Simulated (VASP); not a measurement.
Method: PBE GGA, VASP's PBE PAW potentials (set 64) (plane waves; VASP).

Input for VASP

**INCAR**
```
SYSTEM = Cu
PREC = Normal; ENCUT = 300; LREAL = Auto
ISYM = 0
EDIFF = 1E-5; NELM = 100; NELMIN = 4
ALGO = Fast
ISMEAR = -1; SIGMA = 0.0431
GGA = PE
RANDOM_SEED = 774397 0 0
IBRION = 0; NSW = 50; ISIF = 2
POTIM = 1.5; TEBEG = 500; TEEND = 500
MDALGO = 2; SMASS = 1
LWAVE = .False.; LCHARG = .False.
```

### KPOINTS
```
Automatic mesh
0
Gamma
1 1 1
0 0 0
```

POSCAR:
```
Cu
1
    0.0000000000     5.4150000000     5.4150000000
    5.4150000000     0.0000000000     5.4150000000
    5.4150000000     5.4150000000     0.0000000000
Cu
27
Direct
  0.0000000000   0.0000000000   0.0000000000
  0.0000000000   0.0000000000   0.3333330000
  0.0000000000   0.0000000000   0.6666670000
  0.0000000000   0.3333330000   0.0000000000
  0.0000000000   0.3333330000   0.3333330000
  0.0000000000   0.3333330000   0.6666670000
  0.0000000000   0.6666670000   0.0000000000
  0.0000000000   0.6666670000   0.3333330000
  0.0000000000   0.6666670000   0.6666670000
  0.3333330000   0.0000000000   0.0000000000
  0.3333330000   0.0000000000   0.3333330000
  0.3333330000   0.0000000000   0.6666670000
  0.3333330000   0.3333330000   0.0000000000
  0.3333330000   0.3333330000   0.3333330000
  0.3333330000   0.3333330000   0.6666670000
  0.3333330000   0.6666670000   0.0000000000
  0.3333330000   0.6666670000   0.3333330000
  0.3333330000   0.6666670000   0.6666670000
  0.6666670000   0.0000000000   0.0000000000
  0.6666670000   0.0000000000   0.3333330000
  0.6666670000   0.0000000000   0.6666670000
  0.6666670000   0.3333330000   0.0000000000
  0.6666670000   0.3333330000   0.3333330000
  0.6666670000   0.3333330000   0.6666670000
  0.6666670000   0.6666670000   0.0000000000
  0.6666670000   0.6666670000   0.3333330000
  0.6666670000   0.6666670000   0.6666670000
```

POTCAR, in this order: Cu (PBE.64 set). Program: vasp_gam.

The resulting files:

**OSZICAR**
```
...
DAV:   1    -0.108644060738E+03   -0.23640E-01   -0.22466E-03   704   0.784E-01    0.409E-02
RMM:   2    -0.108644467245E+03   -0.40651E-03   -0.82299E-04   356   0.168E-01    0.255E-01
RMM:   3    -0.108644106079E+03    0.36117E-03   -0.29417E-04   356   0.999E-02    0.372E-02
RMM:   4    -0.108644100414E+03    0.56653E-05   -0.63965E-05   324   0.302E-02
     37 T=   179. E= -.10830106E+03 F= -.10864410E+03 E0= -.10842894E+03  EK= 0.60073E+00 SP= -.78E+00 SK= 0.52E+00
       N       E                     dE             d eps       ncg     rms          rms(c)
DAV:   1    -0.108670800568E+03   -0.26694E-01   -0.24351E-03   704   0.815E-01    0.586E-02
RMM:   2    -0.108671710631E+03   -0.91006E-03   -0.12112E-03   356   0.192E-01    0.398E-01
RMM:   3    -0.108670863622E+03    0.84701E-03   -0.64932E-04   356   0.155E-01    0.613E-02
RMM:   4    -0.108670838190E+03    0.25432E-04   -0.87069E-05   354   0.406E-02    0.240E-02
RMM:   5    -0.108670838542E+03   -0.35237E-06   -0.34070E-05   236   0.220E-02
     38 T=   194. E= -.10830110E+03 F= -.10867084E+03 E0= -.10845553E+03  EK= 0.65252E+00 SP= -.85E+00 SK= 0.56E+00
       N       E                     dE             d eps       ncg     rms          rms(c)
DAV:   1    -0.108699766182E+03   -0.28928E-01   -0.18391E-03   704   0.891E-01    0.466E-02
RMM:   2    -0.108700306140E+03   -0.53996E-03   -0.10706E-03   356   0.170E-01    0.283E-01
RMM:   3    -0.108699839450E+03    0.46669E-03   -0.50936E-04   356   0.126E-01    0.512E-02
RMM:   4    -0.108699832936E+03    0.65133E-05   -0.14629E-04   373   0.346E-02    0.185E-02
RMM:   5    -0.108699832769E+03    0.16777E-06   -0.18134E-05   206   0.177E-02
     39 T=   211. E= -.10830111E+03 F= -.10869983E+03 E0= -.10848439E+03  EK= 0.70980E+00 SP= -.92E+00 SK= 0.60E+00
       N       E                     dE             d eps       ncg     rms          rms(c)
DAV:   1    -0.108730228193E+03   -0.30395E-01   -0.23059E-03   712   0.921E-01    0.355E-02
RMM:   2    -0.108730542371E+03   -0.31418E-03   -0.66962E-04   356   0.149E-01    0.214E-01
RMM:   3    -0.108730273222E+03    0.26915E-03   -0.27018E-04   356   0.952E-02    0.432E-02
RMM:   4    -0.108730265258E+03    0.79639E-05   -0.56324E-05   306   0.286E-02
     40 T=   230. E= -.10830114E+03 F= -.10873027E+03 E0= -.10851467E+03  EK= 0.77207E+00 SP= -.99E+00 SK= 0.65E+00
       N       E                     dE             d eps       ncg     rms          rms(c)
DAV:   1    -0.108761270840E+03   -0.30998E-01   -0.13305E-03   712   0.954E-01    0.359E-02
RMM:   2    -0.108761582526E+03   -0.31169E-03   -0.67293E-04   356   0.143E-01    0.215E-01
RMM:   3    -0.108761305926E+03    0.27660E-03   -0.30091E-04   356   0.988E-02    0.304E-02
RMM:   4    -0.108761306405E+03   -0.47887E-06   -0.84218E-05   329   0.292E-02
     41 T=   250. E= -.10830118E+03 F= -.10876131E+03 E0= -.10854559E+03  EK= 0.83878E+00 SP= -.11E+01 SK= 0.68E+00
       N       E                     dE             d eps       ncg     rms          rms(c)
DAV:   1    -0.108792068494E+03   -0.30763E-01   -0.16425E-03   710   0.989E-01    0.480E-02
RMM:   2    -0.108792631427E+03   -0.56293E-03   -0.71916E-04   356   0.150E-01    0.301E-01
RMM:   3    -0.108792097786E+03    0.53364E-03   -0.44768E-04   356   0.129E-01    0.569E-02
RMM:   4    -0.108792080003E+03    0.17784E-04   -0.54133E-05   327   0.354E-02    0.231E-02
RMM:   5    -0.108792079485E+03    0.51740E-06   -0.22098E-05   203   0.205E-02
     42 T=   271. E= -.10830121E+03 F= -.10879208E+03 E0= -.10857628E+03  EK= 0.90938E+00 SP= -.11E+01 SK= 0.72E+00
       N       E                     dE             d eps       ncg     rms          rms(c)
DAV:   1    -0.108821724671E+03   -0.29645E-01   -0.11478E-03   704   0.105E+00    0.421E-02
RMM:   2    -0.108822149146E+03   -0.42447E-03   -0.54993E-04   356   0.127E-01    0.266E-01
RMM:   3    -0.108821751930E+03    0.39722E-03   -0.34759E-04   356   0.112E-01    0.526E-02
RMM:   4    -0.108821737587E+03    0.14343E-04   -0.54866E-05   316   0.316E-02    0.166E-02
RMM:   5    -0.108821737846E+03   -0.25872E-06   -0.19084E-05   200   0.183E-02
     43 T=   293. E= -.10830122E+03 F= -.10882174E+03 E0= -.10860588E+03  EK= 0.98328E+00 SP= -.12E+01 SK= 0.76E+00
       N       E                     dE             d eps       ncg     rms          rms(c)
DAV:   1    -0.108849390713E+03   -0.27653E-01   -0.15235E-03   712   0.108E+00    0.281E-02
RMM:   2    -0.108849576878E+03   -0.18616E-03   -0.55756E-04   356   0.128E-01    0.160E-01
RMM:   3    -0.108849430285E+03    0.14659E-03   -0.21125E-04   357   0.780E-02    0.367E-02
RMM:   4    -0.108849428620E+03    0.16655E-05   -0.71229E-05   295   0.261E-02
     44 T=   315. E= -.10830120E+03 F= -.10884943E+03 E0= -.10863357E+03  EK= 0.10598E+01 SP= -.13E+01 SK= 0.79E+00
       N       E                     dE             d eps       ncg     rms          rms(c)
DAV:   1    -0.108874314386E+03   -0.24884E-01   -0.21817E-03   704   0.111E+00    0.400E-02
RMM:   2    -0.108874673183E+03   -0.35880E-03   -0.87931E-04   356   0.178E-01    0.242E-01
RMM:   3    -0.108874348954E+03    0.32423E-03   -0.26941E-04   356   0.956E-02    0.328E-02
RMM:   4    -0.108874345828E+03    0.31261E-05   -0.55054E-05   312   0.306E-02
     45 T=   339. E= -.10830119E+03 F= -.10887435E+03 E0= -.10865857E+03  EK= 0.11383E+01 SP= -.14E+01 SK= 0.81E+00
       N       E                     dE             d eps       ncg     rms          rms(c)
DAV:   1    -0.108895666605E+03   -0.21318E-01   -0.23405E-03   704   0.114E+00    0.609E-02
RMM:   2    -0.108896460916E+03   -0.79431E-03   -0.12429E-03   356   0.196E-01    0.351E-01
RMM:   3    -0.108895701932E+03    0.75898E-03   -0.67098E-04   356   0.159E-01    0.564E-02
RMM:   4    -0.108895683579E+03    0.18353E-04   -0.88609E-05   354   0.424E-02    0.223E-02
RMM:   5    -0.108895685450E+03   -0.18707E-05   -0.33085E-05   238   0.241E-02
     46 T=   362. E= -.10830118E+03 F= -.10889569E+03 E0= -.10868009E+03  EK= 0.12179E+01 SP= -.15E+01 SK= 0.84E+00
       N       E                     dE             d eps       ncg     rms          rms(c)
DAV:   1    -0.108912667546E+03   -0.16984E-01   -0.23891E-03   712   0.121E+00    0.486E-02
RMM:   2    -0.108913136474E+03   -0.46893E-03   -0.90883E-04   356   0.165E-01    0.262E-01
RMM:   3    -0.108912707916E+03    0.42856E-03   -0.46288E-04   356   0.127E-01    0.584E-02
RMM:   4    -0.108912691351E+03    0.16564E-04   -0.91130E-05   358   0.375E-02    0.180E-02
RMM:   5    -0.108912692259E+03   -0.90742E-06   -0.27519E-05   224   0.178E-02
     47 T=   386. E= -.10830116E+03 F= -.10891269E+03 E0= -.10869741E+03  EK= 0.12981E+01 SP= -.15E+01 SK= 0.86E+00
       N       E                     dE             d eps       ncg     rms          rms(c)
DAV:   1    -0.108924599300E+03   -0.11908E-01   -0.32384E-03   704   0.121E+00    0.356E-02
RMM:   2    -0.108924898240E+03   -0.29894E-03   -0.80942E-04   356   0.165E-01    0.206E-01
RMM:   3    -0.108924656738E+03    0.24150E-03   -0.29852E-04   358   0.962E-02    0.485E-02
RMM:   4    -0.108924650184E+03    0.65543E-05   -0.85430E-05   326   0.317E-02
     48 T=   410. E= -.10830116E+03 F= -.10892465E+03 E0= -.10870979E+03  EK= 0.13780E+01 SP= -.16E+01 SK= 0.88E+00
       N       E                     dE             d eps       ncg     rms          rms(c)
DAV:   1    -0.108930738763E+03   -0.60820E-02   -0.20461E-03   688   0.126E+00    0.345E-02
RMM:   2    -0.108931034089E+03   -0.29533E-03   -0.12238E-03   356   0.178E-01    0.189E-01
RMM:   3    -0.108930835193E+03    0.19890E-03   -0.45464E-04   361   0.974E-02    0.275E-02
RMM:   4    -0.108930847122E+03   -0.11930E-04   -0.17114E-04   370   0.366E-02    0.179E-02
RMM:   5    -0.108930847334E+03   -0.21118E-06   -0.14751E-05   209   0.184E-02
     49 T=   433. E= -.10830115E+03 F= -.10893085E+03 E0= -.10871653E+03  EK= 0.14568E+01 SP= -.17E+01 SK= 0.89E+00
       N       E                     dE             d eps       ncg     rms          rms(c)
DAV:   1    -0.108930605650E+03    0.24147E-03   -0.33564E-03   712   0.129E+00    0.399E-02
RMM:   2    -0.108930929392E+03   -0.32374E-03   -0.96863E-04   356   0.177E-01    0.222E-01
RMM:   3    -0.108930653049E+03    0.27634E-03   -0.29386E-04   354   0.938E-02    0.354E-02
RMM:   4    -0.108930655545E+03   -0.24962E-05   -0.92494E-05   348   0.347E-02
     50 T=   456. E= -.10830111E+03 F= -.10893066E+03 E0= -.10871704E+03  EK= 0.15338E+01 SP= -.18E+01 SK= 0.90E+00
```

### OUTCAR
```
------------------------ aborting loop because EDIFF is reached ----------------------------------------
  FORCE on cell =-STRESS in cart. coord.  units (eV):
  Direction    XX          YY          ZZ          XY          YZ          ZX
  --------------------------------------------------------------------------------------
  Total       -7.8906068     -4.2589604     -3.4918116      0.1134392      0.2341590     -0.9931289
  in kB      -39.8103144    -21.4876442    -17.6171642      0.5723325      1.1813977     -5.0106127
  external PRESSURE =     -26.3050409 kB  Pullay stress =       0.0000000 kB
  kinetic pressure (ideal gas correction) =      5.03 kB
  total pressure  =    -21.27 kB
  Total+kin.   -32.569     -16.616     -14.630      -0.693       1.912      -6.342
  volume of cell :      317.56
      direct lattice vectors                 reciprocal lattice vectors
     0.000000000  5.415000000  5.415000000    -0.092336103  0.092336103  0.092336103
     5.415000000  0.000000000  5.415000000     0.092336103 -0.092336103  0.092336103
     5.415000000  5.415000000  0.000000000     0.092336103  0.092336103 -0.092336103
 POSITION                                       TOTAL-FORCE (eV/Angst)
 -----------------------------------------------------------------------------------
      5.41469      0.12044      5.40574        -0.026955     -0.627209     -0.107216
      7.18662      1.84210      5.36538         0.109241     -0.056169      0.108107
      3.57712      3.61504      0.10727         0.130484     -0.063750     -0.339286
      1.91999      5.37409      7.16019        -0.207429     -0.026110     -0.025165
      3.42214      1.84280      1.77799         0.580805      0.164821      0.134338
      5.48644      8.99396      7.15886         0.010798     -0.076459     -0.265072
      8.94091      5.39987      3.66193         0.145977      0.149541     -0.005338
      5.30505      1.97746      3.56140         0.317753     -0.651356      0.178204
      7.38145      8.90941      9.03809        -0.356787      0.083441     -0.187740
      0.03242      1.76531      1.76306         0.101316      0.212671      0.181571
      6.97982      3.69065      7.28118         0.678271     -0.049791     -0.198318
      3.63625      5.39059      1.78010         0.041562      0.137173      0.038977
      1.83455      1.87464      3.65051        -0.380764     -0.192793     -0.133311
      3.61463      3.72693      3.49639        -0.372295     -0.357163      0.290220
      5.62105      5.28208      3.41270        -0.470128      0.416750      0.878698
      8.99014      7.18760      5.41381         0.077258      0.242873     -0.183189
      5.33577      3.68483      5.39201         0.256075     -0.342950      0.010878
      7.14589      5.36516      5.41778         0.258749     -0.031483      0.067335
      5.36220      9.07389      3.71641         0.083243     -0.015497     -0.034794
      7.12555      5.47746      9.03171         0.275468     -0.104269      0.082435
      3.94076      7.13328      3.70106        -1.151897      0.008322     -0.311638
      1.83759      3.62723      5.39944        -0.104281     -0.157069     -0.035727
      3.58278      5.35462      5.34981         0.196547      0.450973      0.182593
      5.49195      7.12942      5.53305        -0.125603      0.425059     -0.247025
      9.02876      8.91353      7.21610         0.284645      0.348899      0.102375
      5.23957      5.52344      7.31893         0.293478     -0.429687     -0.167764
      7.35593      7.09918      7.26411        -0.622231      0.532056     -0.013187
 -----------------------------------------------------------------------------------
    total drift:                                0.023299     -0.009175      0.000959
  FREE ENERGIE OF THE ION-ELECTRON SYSTEM (eV)
  ---------------------------------------------------
  free  energy   TOTEN  =      -108.9306555452 eV

  energy  without entropy=     -108.5034198549  energy(sigma->0) =     -108.71703770
  ENERGY OF THE ELECTRON-ION-THERMOSTAT SYSTEM (eV)
  ---------------------------------------------------
% ion-electron   TOTEN  =      -108.930656  see above
  kinetic energy EKIN   =         1.533787
  kin. lattice  EKIN_LAT=         0.000000  (temperature  456.38 K)
  nose potential ES     =        -1.805300
  nose kinetic   EPS    =         0.901058
  ---------------------------------------------------
  total energy   ETOTAL =      -108.301110 eV
```
(Selected blocks of OUTCAR.)

File CONTCAR:
```
Cu
   1.00000000000000
     0.0000000000000000    5.4150000000000000    5.4150000000000000
     5.4150000000000000    0.0000000000000000    5.4150000000000000
     5.4150000000000000    5.4150000000000000    0.0000000000000000
  Cu
    27
Direct
     0.0102949852589851   -0.0120055122752066    0.0119477652353201
     0.0019256639031221   -0.0110890547511877    0.3382581340014665
     0.0134068982708510    0.0064035410110983    0.6541906769774370
    -0.0199178695899900    0.3422060972510642    0.0123622882261053
     0.0183416004045618    0.3100029433166724    0.3219717792818700
    -0.0151083355873276    0.3371510930612770    0.6760424522811602
     0.0111621769033842    0.6650941999373637   -0.0139568431300762
     0.0215895022034634    0.6361030066365412    0.3435925553524497
    -0.0243725588717031    0.6934559037911392    0.6696925433006747
     0.3228018930607074    0.0027863100730440    0.0032010343819358
     0.3686066026545031   -0.0239756990924339    0.3129541255219339
     0.3263559423603402    0.0023783050112536    0.6691365239851276
     0.3407759443133909    0.3333726755428596    0.0054177459386229
     0.3332134281202046    0.3124731231100320    0.3550478687410887
     0.2838169090642267    0.3464142636241788    0.6916365794657989
     0.3334498675097839    0.6663298904833923   -0.0061006100169233
     0.3454352375915234    0.6503186416924587    0.3350496885885139
     0.3358319130197227    0.6646820031772442    0.6549647149561033
     0.6858823947554539    0.0004353333772042   -0.0101864545866132
     0.6817749771446426   -0.0138692596201940    0.3297595553861100
     0.6365263301919177    0.0469563743272063    0.6807924487993807
     0.6638113404671979    0.3333144177106456    0.0060378315989072
     0.6575850019083826    0.3303758413252165    0.3312639666667349
     0.6620984043410150    0.3597023605935714    0.6545074823742042
     0.6556661430626017    0.6769462809585529   -0.0095844842708795
     0.7020137292749674    0.6495899989427553    0.3180120549146882
     0.6470318782640709    0.6944469207842517    0.6639885760288601
```

At this cut-off the stress carries a Pulay error, which pulls relaxed volumes low. Γ alone is too coarse a mesh for a metal in a cell of 27 atoms, so the energies, forces and pressure aren't converged with k-points. The 50 steps start from the perfect lattice and are too few to equilibrate at 500 K.

The cell is a supercell, built from Cu (fcc). Its lattice is the typed one, not relaxed at this level.
